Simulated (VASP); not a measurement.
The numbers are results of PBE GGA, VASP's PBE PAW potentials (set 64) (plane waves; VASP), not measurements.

A VASP calculation is set up with these files.

**INCAR**
```
# general
SYSTEM   =  Co16Si
PREC     =  Normal
ENCUT    =  400   # plane-wave cut-off (eV)
LREAL    =  .False.   # projection in real space or not
LASPH    =  .True.

# electronic loop
EDIFF    =  1E-5   # SCF stop (eV)
NELM     =  100   # most electronic steps
NELMIN   =  4
ALGO     =  Normal
LMAXMIX  =  4   # l cut-off of mixed one-centre charges

# smearing
ISMEAR   =  1   # Methfessel-Paxton
SIGMA    =  0.1   # width (eV)

# functional
GGA      =  PE

# spin
ISPIN    =  2   # spin-polarised
MAGMOM   =  1.8 1.8 1.8 1.8 1.8 1.8 1.8 1.8 1.8 1.8 1.8 1.8 1.8 1.8 1.8 1.8 0.0

# ions
IBRION   =  2   # conjugate gradients
NSW      =  120
ISIF     =  2   # forces and stress, cell fixed
EDIFFG   =  -0.03

# output
LWAVE    =  .True.
LCHARG   =  .False.
LORBIT   =  10

# other
LDIPOL   =  .True.
IDIPOL   =  3
DIPOL    =  0.5 0.5 0.5
```

**POSCAR**
```
Co16Si
1
    4.9845328856    -0.0000000000     0.0000000000
    2.4922664428     4.3167325746     0.0000000000
    0.0000000000     0.0000000000    19.8989827693
Co Si
16 1
Direct
  0.8334013630   0.3331962740   0.3499469691
  0.3333330000   0.3333330000   0.3495479592
  0.8334013630   0.8334013630   0.3499469691
  0.3331962740   0.8334013630   0.3499469691
  0.0000000000   0.0000000000   0.4475449982
  0.5002843723   0.9994312554   0.4481532259
  0.9994312554   0.5002843723   0.4481532259
  0.5002843723   0.5002843723   0.4481532259
  0.8345182373   0.3309625255   0.5542496424
  0.3333330000   0.3333330000   0.5539917895
  0.8345182373   0.8345182373   0.5542496424
  0.3309625255   0.8345182373   0.5542496424
  0.0000000000   0.0000000000   0.6478674866
  0.4992103952   0.0015792096   0.6533084456
  0.0015792096   0.4992103952   0.6533084456
  0.4992103952   0.4992103952   0.6533084456
  0.0000000000   0.0000000000   0.7537819176
```

**KPOINTS**
```
Automatic mesh
0
Gamma
6 6 1
0 0 0
```

POTCAR, in this order: Co Si (PBE.64 set). Program: vasp_std.

Output

OUTCAR:
```
 ion  position               nearest neighbor table
   1  0.833  0.333  0.350-   5 2.42   8 2.43   7 2.43   4 2.49   3 2.49   2 2.49   2 2.49   4 2.49
                             3 2.49
   2  0.333  0.333  0.350-   7 2.43   6 2.43   8 2.43   1 2.49   1 2.49   3 2.49   4 2.49   4 2.49
                             3 2.49
   3  0.833  0.833  0.350-   5 2.42   6 2.43   7 2.43   4 2.49   1 2.49   2 2.49   2 2.49   4 2.49
                             1 2.49
   4  0.333  0.833  0.350-   5 2.42   8 2.43   6 2.43   3 2.49   1 2.49   2 2.49   2 2.49   3 2.49
                             1 2.49
   5  0.000  0.000  0.448-   4 2.42   1 2.42   3 2.42   6 2.49   6 2.49   7 2.49   8 2.49   8 2.49
                             7 2.49  12 2.56   9 2.56  11 2.56
   6  0.500  0.999  0.448-   3 2.43   4 2.43   2 2.43   7 2.49   8 2.49   5 2.49   5 2.49   7 2.50
                             8 2.50  10 2.55  11 2.56  12 2.56
   7  0.999  0.500  0.448-   3 2.43   1 2.43   2 2.43   8 2.49   6 2.49   5 2.49   5 2.49   8 2.50
                             6 2.50  10 2.55  11 2.56   9 2.56
   8  0.500  0.500  0.448-   1 2.43   4 2.43   2 2.43   7 2.49   6 2.49   5 2.49   5 2.49   7 2.50
                             6 2.50  10 2.55   9 2.56  12 2.56
   9  0.835  0.331  0.554-  13 2.35  16 2.45  15 2.45  12 2.47  11 2.47  10 2.49  10 2.49  12 2.51
                            11 2.51   8 2.56   7 2.56   5 2.56
  10  0.333  0.333  0.554-  15 2.44  14 2.44  16 2.44   9 2.49   9 2.49  12 2.49  11 2.49  11 2.49
                            12 2.49   7 2.55   6 2.55   8 2.55
  11  0.835  0.835  0.554-  13 2.35  14 2.45  15 2.45  12 2.47   9 2.47  10 2.49  10 2.49  12 2.51
                             9 2.51   6 2.56   7 2.56   5 2.56
  12  0.331  0.835  0.554-  13 2.35  16 2.45  14 2.45  11 2.47   9 2.47  10 2.49  10 2.49  11 2.51
                             9 2.51   8 2.56   6 2.56   5 2.56
...
```

File OSZICAR:
```
...
DAV:  18    -0.111788794570E+03   -0.66127E-05   -0.45398E-07  1654   0.768E-03
   5 F= -.11178879E+03 E0= -.11178804E+03  d E =-.147610E-01  mag=    27.0127
       N       E                     dE             d eps       ncg     rms          rms(c)
DAV:   1    -0.111791711270E+03   -0.29233E-02   -0.19814E+00  2856   0.410E+00    0.639E-01
DAV:   2    -0.111824214577E+03   -0.32503E-01   -0.86681E-02  4132   0.377E+00    0.236E+00
DAV:   3    -0.111815578857E+03    0.86357E-02   -0.18528E-01  3478   0.544E+00    0.180E+00
DAV:   4    -0.111804021095E+03    0.11558E-01   -0.10928E-01  3824   0.382E+00    0.119E+00
DAV:   5    -0.111798029240E+03    0.59919E-02   -0.15103E-02  3722   0.175E+00    0.352E-01
DAV:   6    -0.111797708790E+03    0.32045E-03   -0.22383E-03  3792   0.655E-01    0.171E-01
DAV:   7    -0.111797728008E+03   -0.19217E-04   -0.88972E-04  3140   0.377E-01    0.203E-01
DAV:   8    -0.111797640463E+03    0.87545E-04   -0.63167E-04  3070   0.398E-01    0.125E-01
DAV:   9    -0.111797745830E+03   -0.10537E-03   -0.48313E-04  4238   0.235E-01    0.967E-02
DAV:  10    -0.111797788887E+03   -0.43058E-04   -0.47313E-04  3426   0.307E-01    0.115E-01
DAV:  11    -0.111797756465E+03    0.32422E-04   -0.11624E-04  3236   0.197E-01    0.309E-02
DAV:  12    -0.111797799319E+03   -0.42854E-04   -0.22414E-05  1980   0.450E-02    0.205E-02
DAV:  13    -0.111797814125E+03   -0.14807E-04   -0.11176E-05  1874   0.510E-02    0.262E-02
DAV:  14    -0.111797822114E+03   -0.79887E-05   -0.93202E-06  1782   0.442E-02
   6 F= -.11179782E+03 E0= -.11179664E+03  d E =-.902754E-02  mag=    26.9677
       N       E                     dE             d eps       ncg     rms          rms(c)
DAV:   1    -0.111779786393E+03    0.18028E-01   -0.82650E+00  2856   0.840E+00    0.129E+00
DAV:   2    -0.111901086745E+03   -0.12130E+00   -0.32542E-01  4470   0.715E+00    0.457E+00
DAV:   3    -0.111873833207E+03    0.27254E-01   -0.66265E-01  3484   0.106E+01    0.353E+00
DAV:   4    -0.111833149771E+03    0.40683E-01   -0.39095E-01  3846   0.764E+00    0.255E+00
DAV:   5    -0.111805520972E+03    0.27629E-01   -0.68788E-02  3568   0.375E+00    0.760E-01
DAV:   6    -0.111804209283E+03    0.13117E-02   -0.10466E-02  3810   0.145E+00    0.402E-01
DAV:   7    -0.111804381741E+03   -0.17246E-03   -0.44257E-03  3196   0.851E-01    0.436E-01
DAV:   8    -0.111803977559E+03    0.40418E-03   -0.27050E-03  3074   0.819E-01    0.255E-01
DAV:   9    -0.111804456342E+03   -0.47878E-03   -0.13712E-03  4076   0.366E-01    0.173E-01
DAV:  10    -0.111804742448E+03   -0.28611E-03   -0.17393E-03  3378   0.589E-01    0.217E-01
DAV:  11    -0.111804627871E+03    0.11458E-03   -0.49702E-04  3382   0.408E-01    0.759E-02
DAV:  12    -0.111804826852E+03   -0.19898E-03   -0.11882E-04  3254   0.113E-01    0.536E-02
DAV:  13    -0.111804887616E+03   -0.60764E-04   -0.49056E-05  2832   0.114E-01    0.620E-02
DAV:  14    -0.111804920566E+03   -0.32950E-04   -0.42567E-05  2416   0.102E-01    0.335E-02
DAV:  15    -0.111805039982E+03   -0.11942E-03   -0.27172E-05  2278   0.408E-02    0.337E-02
DAV:  16    -0.111805104983E+03   -0.65001E-04   -0.16373E-05  2064   0.457E-02    0.359E-02
DAV:  17    -0.111805120973E+03   -0.15990E-04   -0.17726E-05  2010   0.700E-02    0.314E-02
DAV:  18    -0.111805146813E+03   -0.25840E-04   -0.17078E-05  2004   0.442E-02    0.121E-02
DAV:  19    -0.111805160847E+03   -0.14034E-04   -0.15672E-05  2164   0.210E-02    0.750E-03
DAV:  20    -0.111805162426E+03   -0.15793E-05   -0.40710E-06  1778   0.117E-02
   7 F= -.11180516E+03 E0= -.11180299E+03  d E =-.163679E-01  mag=    26.7809
       N       E                     dE             d eps       ncg     rms          rms(c)
DAV:   1    -0.111801661182E+03    0.34997E-02   -0.18051E+00  2856   0.396E+00    0.669E-01
DAV:   2    -0.111880585857E+03   -0.78925E-01   -0.20643E-01  4340   0.596E+00    0.341E+00
DAV:   3    -0.111819823481E+03    0.60762E-01   -0.30874E-01  3706   0.700E+00    0.168E+00
DAV:   4    -0.111815077344E+03    0.47461E-02   -0.55320E-02  3822   0.309E+00    0.138E+00
DAV:   5    -0.111808144239E+03    0.69331E-02   -0.11963E-02  3400   0.198E+00    0.437E-01
DAV:   6    -0.111807385417E+03    0.75882E-03   -0.35518E-03  3586   0.813E-01    0.153E-01
DAV:   7    -0.111807369634E+03    0.15783E-04   -0.12152E-03  2970   0.311E-01    0.126E-01
DAV:   8    -0.111807476758E+03   -0.10712E-03   -0.64214E-04  3252   0.387E-01    0.170E-01
DAV:   9    -0.111807517811E+03   -0.41053E-04   -0.41435E-04  3522   0.346E-01    0.921E-02
DAV:  10    -0.111807646841E+03   -0.12903E-03   -0.21102E-04  3962   0.204E-01    0.124E-01
DAV:  11    -0.111807626397E+03    0.20445E-04   -0.11657E-04  3108   0.192E-01    0.400E-02
DAV:  12    -0.111807727236E+03   -0.10084E-03   -0.32831E-05  1842   0.549E-02    0.279E-02
DAV:  13    -0.111807778199E+03   -0.50963E-04   -0.28296E-05  1822   0.623E-02    0.284E-02
DAV:  14    -0.111807809151E+03   -0.30953E-04   -0.11123E-05  1722   0.503E-02    0.291E-02
DAV:  15    -0.111807910959E+03   -0.10181E-03   -0.11614E-05  1870   0.410E-02    0.197E-02
DAV:  16    -0.111807974880E+03   -0.63921E-04   -0.88972E-06  1822   0.470E-02    0.297E-02
DAV:  17    -0.111808011181E+03   -0.36302E-04   -0.73238E-06  1796   0.412E-02    0.150E-02
DAV:  18    -0.111808041820E+03   -0.30639E-04   -0.81455E-06  1874   0.151E-02    0.946E-03
DAV:  19    -0.111808036708E+03    0.51119E-05   -0.54954E-06  1830   0.142E-02
   8 F= -.11180804E+03 E0= -.11180549E+03  d E =-.287428E-02  mag=    26.6883
       N       E                     dE             d eps       ncg     rms          rms(c)
DAV:   1    -0.111808034245E+03    0.75745E-05   -0.12127E-04  3024   0.337E-02    0.580E-03
DAV:   2    -0.111808040998E+03   -0.67523E-05   -0.63104E-06  1678   0.389E-02    0.199E-02
DAV:   3    -0.111808040308E+03    0.68910E-06   -0.14117E-05  1626   0.524E-02    0.156E-02
DAV:   4    -0.111808040065E+03    0.24324E-06   -0.82901E-06  1562   0.339E-02
   9 F= -.11180804E+03 E0= -.11180549E+03  d E =-.287764E-02  mag=    26.6879
       N       E                     dE             d eps       ncg     rms          rms(c)
DAV:   1    -0.111806444659E+03    0.15956E-02   -0.61654E-01  2856   0.227E+00    0.345E-01
DAV:   2    -0.111813046217E+03   -0.66016E-02   -0.16245E-02  4164   0.189E+00    0.109E+00
DAV:   3    -0.111808975976E+03    0.40702E-02   -0.13722E-02  3250   0.226E+00    0.533E-01
DAV:   4    -0.111810869712E+03   -0.18937E-02   -0.92320E-03  3964   0.138E+00    0.778E-01
DAV:   5    -0.111808499457E+03    0.23703E-02   -0.99712E-03  3390   0.121E+00    0.315E-01
DAV:   6    -0.111808074256E+03    0.42520E-03   -0.22965E-03  3766   0.582E-01    0.106E-01
DAV:   7    -0.111808082733E+03   -0.84763E-05   -0.62460E-04  4044   0.286E-01    0.123E-01
DAV:   8    -0.111808044056E+03    0.38676E-04   -0.24256E-04  3246   0.242E-01    0.992E-02
DAV:   9    -0.111807975692E+03    0.68364E-04   -0.14272E-04  3410   0.148E-01    0.299E-02
DAV:  10    -0.111807978591E+03   -0.28988E-05   -0.30144E-05  2096   0.726E-02
  10 F= -.11180798E+03 E0= -.11180528E+03  d E =0.614745E-04  mag=    26.6833
       N       E                     dE             d eps       ncg     rms          rms(c)
DAV:   1    -0.111807893506E+03    0.82186E-04   -0.17469E-01  2862   0.121E+00    0.180E-01
DAV:   2    -0.111809457541E+03   -0.15640E-02   -0.39375E-03  4244   0.888E-01    0.525E-01
DAV:   3    -0.111808747649E+03    0.70989E-03   -0.35243E-03  3298   0.117E+00    0.320E-01
DAV:   4    -0.111809927259E+03   -0.11796E-02   -0.61247E-03  3892   0.959E-01    0.556E-01
DAV:   5    -0.111808364475E+03    0.15628E-02   -0.40061E-03  3508   0.738E-01    0.994E-02
DAV:   6    -0.111808379922E+03   -0.15448E-04   -0.27517E-04  4198   0.214E-01    0.634E-02
DAV:   7    -0.111808376537E+03    0.33854E-05   -0.17478E-04  2978   0.151E-01    0.469E-02
DAV:   8    -0.111808393358E+03   -0.16821E-04   -0.87903E-05  3050   0.140E-01    0.692E-02
DAV:   9    -0.111808390229E+03    0.31293E-05   -0.52212E-05  2522   0.113E-01
  11 F= -.11180839E+03 E0= -.11180578E+03  d E =-.350164E-03  mag=    26.6823
```

File OUTCAR:
```
------------------------ aborting loop because EDIFF is reached ----------------------------------------
  FORCE on cell =-STRESS in cart. coord.  units (eV):
  Direction    XX          YY          ZZ          XY          YZ          ZX
  --------------------------------------------------------------------------------------
  Total       -6.2420726     -6.2420740     -0.8400922      0.0000000      0.0000000     -0.0000000
  in kB      -23.3576375    -23.3576426     -3.1435983      0.0000000      0.0000000     -0.0000000
  external PRESSURE =     -16.6196261 kB  Pullay stress =       0.0000000 kB
  volume of cell :      428.16
      direct lattice vectors                 reciprocal lattice vectors
     4.984532886  0.000000000  0.000000000     0.200620604 -0.115828347  0.000000000
     2.492266443  4.316732575  0.000000000     0.000000000  0.231656695  0.000000000
     0.000000000  0.000000000 19.898982769     0.000000000  0.000000000  0.050253825
 POSITION                                       TOTAL-FORCE (eV/Angst)
 -----------------------------------------------------------------------------------
      4.98453      1.43784      6.99207        -0.000000      0.008606      0.005775
      2.49226      1.43891      6.97999        -0.000000      0.000000      0.009447
      6.23159      3.59781      6.99207        -0.007453     -0.004303      0.005775
      3.73748      3.59781      6.99207         0.007453     -0.004303      0.005775
      0.00000      0.00000      8.94331        -0.000000      0.000000     -0.004597
      2.49227      0.00775      8.93327         0.000000      0.007037     -0.001103
      1.25284      2.15449      8.93327         0.006095     -0.003519     -0.001103
      3.73169      2.15449      8.93327        -0.006095     -0.003519     -0.001103
      4.98453      1.46173     10.98918        -0.000000     -0.001544     -0.001241
      2.49226      1.43891     11.05011        -0.000000      0.000000     -0.009788
      6.21090      3.58586     10.98918         0.001337      0.000772     -0.001241
      3.75816      3.58586     10.98918        -0.001337      0.000772     -0.001241
      0.00000      0.00000     12.80083        -0.000000      0.000000      0.002517
      4.98453      4.31244     13.03351        -0.000000      0.003147     -0.001116
      6.22695      2.16051     13.03351         0.002725     -0.001573     -0.001116
      3.74212      2.16051     13.03351        -0.002725     -0.001573     -0.001116
      0.00000      0.00000     14.88996        -0.000000      0.000000     -0.004524
 -----------------------------------------------------------------------------------
    total drift:                               -0.000486     -0.000280     -0.009923
  FREE ENERGIE OF THE ION-ELECTRON SYSTEM (eV)
  ---------------------------------------------------
  free  energy   TOTEN  =      -111.8083902288 eV

  energy  without entropy=     -111.8005594233  energy(sigma->0) =     -111.80577996

 total charge

# of ion       s       p       d       tot
------------------------------------------
    1        0.489   0.417   7.233   8.139
    2        0.492   0.412   7.236   8.139
    3        0.489   0.417   7.233   8.139
    4        0.489   0.417   7.233   8.139
    5        0.491   0.530   7.257   8.278
    6        0.491   0.528   7.259   8.279
    7        0.491   0.528   7.259   8.279
    8        0.491   0.528   7.259   8.279
    9        0.493   0.525   7.267   8.285
   10        0.480   0.508   7.241   8.229
   11        0.493   0.525   7.267   8.285
   12        0.493   0.525   7.267   8.285
   13        0.546   0.601   7.374   8.521
   14        0.463   0.418   7.219   8.101
   15        0.463   0.418   7.219   8.101
   16        0.463   0.418   7.219   8.101
   17        0.906   0.650   0.000   1.555
--------------------------------------------------
tot          8.725   8.365 116.043 133.133

 magnetization (x)

# of ion       s       p       d       tot
------------------------------------------
    1       -0.008  -0.032   1.821   1.781
    2       -0.006  -0.029   1.809   1.775
    3       -0.008  -0.032   1.821   1.781
    4       -0.008  -0.032   1.821   1.781
    5       -0.013  -0.048   1.788   1.726
    6       -0.013  -0.046   1.763   1.704
    7       -0.013  -0.046   1.763   1.704
    8       -0.013  -0.046   1.763   1.704
    9       -0.011  -0.047   1.708   1.650
   10       -0.011  -0.045   1.807   1.752
   11       -0.011  -0.047   1.708   1.650
   12       -0.011  -0.047   1.708   1.650
   13       -0.008  -0.054   1.163   1.101
   14       -0.003  -0.027   1.808   1.778
   15       -0.003  -0.027   1.808   1.778
   16       -0.003  -0.027   1.808   1.778
   17        0.001  -0.091   0.000  -0.090
--------------------------------------------------
tot         -0.139  -0.725  27.869  27.004

 reached required accuracy - stopping structural energy minimisation
```
(Selected blocks of OUTCAR.)

**CONTCAR**
```
Co16Si
   1.00000000000000
     4.9845328856000002    0.0000000000000000    0.0000000000000000
     2.4922664428000001    4.3167325745999996    0.0000000000000000
     0.0000000000000000    0.0000000000000000   19.8989827693000016
  Co              Si
    16     1
Direct
     0.8334563205509653    0.3330863588980714    0.3513784359401045
     0.3333330000000032    0.3333330000000032    0.3507714353341673
     0.8334563205509653    0.8334563205509653    0.3513784359401045
     0.3330863588980714    0.8334563205509653    0.3513784359401045
     0.0000000000000000    0.0000000000000000    0.4494356707719698
     0.4991025910573006    0.0017948178853987    0.4489309080478823
     0.0017948178853987    0.4991025910573006    0.4489309080478823
     0.4991025910573006    0.4991025910573006    0.4489309080478823
     0.8306895917333957    0.3386198166332128    0.5522480793451192
     0.3333330000000032    0.3333330000000032    0.5553100931517899
     0.8306895917333957    0.8306895917333957    0.5522480793451192
     0.3386198166332128    0.8306895917333957    0.5522480793451192
     0.0000000000000000    0.0000000000000000    0.6432904315453306
     0.5004976263618757    0.9990047472762562    0.6549839143360500
     0.9990047472762562    0.5004976263618757    0.6549839143360500
     0.5004976263618757    0.5004976263618757    0.6549839143360500
     0.0000000000000000    0.0000000000000000    0.7482773562892890
```

The cell is a thin slab with vacuum, built from Co (hcp): (001) face, Si adsorbed on top of a Co atom. Symmetry keeps the Si from moving sideways, so the relaxation doesn't show that this site is stable or the preferred one.
